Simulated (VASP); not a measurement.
Given:

```
Se
1.0
    3.11591    -5.39691     0.00000
    3.11591     5.39691     0.00000
    0.00000     0.00000     4.93832
Se
3
Direct
  0.00000   0.15548   0.66667
  0.84452   0.84452   0.00000
  0.15548   0.00000   0.33333
```

All values below come from revPBE GGA, VASP's PBE PAW potentials (set 64) (plane waves; VASP 6.6.1). Numerical set-up: 520 eV cut-off, 4×4×5 Γ-centred mesh, Gaussian smearing of 0.050 eV, potentials Se.

Without a dispersion term in the relaxation, distances and binding between the weakly bound layers, chains or molecules are unreliable, and so is what depends on them.

Task: The ions and cell shape at fixed volume are relaxed. What does this cell relax into?

Result: 
```
Se
1.0
    3.09852    -5.36680     0.00000
    3.09852     5.36680     0.00000
    0.00000     0.00000     4.99389
Se
3
Direct
  0.00000   0.15765   0.66667
  0.84235   0.84235   0.00000
  0.15765   0.00000   0.33333
```
Space group P3_121 (152), at a tolerance of 0.03 Å.

Task: How much energy does the relaxation gain?

Result: The energy (σ→0) changes by -3.3 meV/atom, in 5 ionic steps.

```tsv
step	E(σ→0) (eV)	max force (eV/Å)	pressure (GPa)	volume (Å³)
1	-9.8485	0.333	0.71	166.09
2	-9.8579	0.040	0.05	166.09
3	-9.8579	0.027	0.07	166.09
4	-9.8583	0.014	0.06	166.09
5	-9.8584	0.001	0.05	166.09
```

The compound is Se in the trig structure. This cell is one point of a volume scan, at 0.97 of the reference volume. It is far larger than the cell of real trigonal selenium: the helical chains stand much too far apart and barely bind each other at this level, which has no dispersion term. Symmetry was kept, so distortions that lower it aren't found.
